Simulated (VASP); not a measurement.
Wanted: the native input for a VASP 6.6.1 run.

```yaml
Task: single point
Functional: PBE
Dispersion: D3(BJ)
Potentials_or_basis: VASP PAW PBE potentials, release 64 (Lu, Te, Cl)
Cutoff: 520 eV
k_mesh: 9 × 9 × 1
Occupations: gaussian, width 0.02 eV
Spin: no spin polarisation
Dipole_correction: yes
Further_INCAR_settings: ALGO = Normal; EDIFF = 1e-06; NBANDS = 26
```

The structure of LuTeCl lies in POSCAR:

```
LuTeCl
1.0
    3.9493162817      0.0000000000      0.0000000000
   -1.9746581408      3.4202082276      0.0000000000
    0.0000000000      0.0000000000     32.0000000000
Lu Te Cl
1 1 1
Direct
    0.0000000000      0.0000000000      0.4989430484
    0.3333333333      0.6666666667      0.5555422508
    0.3333333333      0.6666666667      0.4455147009
```

The cell was built by a generator and needn't be a form met in nature.

The input as run:

INCAR

```
SYSTEM = LuTeCl
PREC = Accurate ; ENCUT = 520
EDIFF = 1E-6 ; ISMEAR = 0
SIGMA = 0.02 ; LREAL = .FALSE.
LASPH = .TRUE. ; NELM = 100
ALGO = Normal ; ISIF = 2
LWAVE = .FALSE. ; LCHARG = .TRUE.
LDIPOL = .TRUE. ; IDIPOL = 3
DIPOL = 0.5 0.5 0.500 ; GGA = PE
IVDW = 12 ; LELF = .TRUE.
LVHAR = .TRUE. ; LVACPOTAV = .TRUE.
NBANDS = 26
```

KPOINTS

```
regular mesh
0
G
  9 9 1
  0 0 0
```

Potentials or basis: VASP PAW PBE potentials, release 64 (Lu, Te, Cl).

The run is started by

```sh
$ cat potpaw_PBE.64/Lu/POTCAR potpaw_PBE.64/Te/POTCAR potpaw_PBE.64/Cl/POTCAR > POTCAR
$ mpirun -np 1 vasp_std > vasp.out
```

It gave:

```
Largest force                          : 0.040 eV/Å
Band gap on the k mesh                 : 1.04 eV, indirect (least direct gap 1.53 eV)
Dispersion energy per atom             : -0.221 eV
Ionisation potential of the upper face : 5.65 eV
```

Caveat: spin-orbit coupling is left out, which moves the levels of the heavy elements.

Wall time 6.2 min on 1 thread of AMD EPYC 7R43 64-Core Processor (Zen 3), with other jobs on the host, peak memory 0.55 GiB.
